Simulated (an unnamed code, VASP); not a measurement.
# SiB2 in VASP and in the unnamed code

```xyz
3
Lattice="2.9513 0.0000 0.0000 -1.4756 2.5559 0.0000 0.0000 0.0000 26.8504" Properties=species:S:1:pos:R:3 pbc="T T T"
Si    0.0000    0.0000    8.4084
B     0.0000    1.7039    6.8987
B     1.4756    0.8520    6.8987
```

Change from the starting cell: species swapped into a sheet of the MB2-top type.

Alike in both runs: functional PBE; k mesh 18 × 18 × 1; occupations gaussian, width 0.1 eV; no spin polarisation.

The unnamed code relaxed the structure, and its values are those at the end. VASP's run is a single point on that final structure, the one shown.

|  | VASP | unnamed code |
| --- | --- | --- |
| version | VASP 6.6.1 | unnamed code |
| potentials or method | VASP PAW PBE potentials, release 64 (Si, B) | scalar-relativistic, plane waves, PAW |
| plane-wave cutoff (eV) | 520 | 420 |
| valence electrons in the cell | 10 | 10 |

```csv
,VASP,unnamed code,unnamed code less VASP
gap on the k mesh at the Fermi level (eV),none,none,-
rms of the force components (eV/Å),0.008,0.003,-0.0050
```

A gap of «none» marks a metal or a gap that the smearing closes. The unnamed code warned: «slab_cell_height_set».

How long it took:

|  | VASP | unnamed code |
| --- | --- | --- |
| wall time | not given | 31 s |
| run on | 1 core | 1 thread |
| processor | Intel Xeon Platinum 8488C (Sapphire Rapids) | Intel Xeon Platinum 8488C (Sapphire Rapids) |
| launch command | `mpirun -np 1 vasp_std > vasp.out` | `dft run input.yaml --threads 1 --pin off --max-ram 2048MiB --backend cpu --events-out ev --progress --plain --runs-dir out` |

Each run was timed once on a host shared with other jobs, which can slow it. The unnamed code's time covers its whole relaxation, of 4 steps. The unnamed code was a development build.
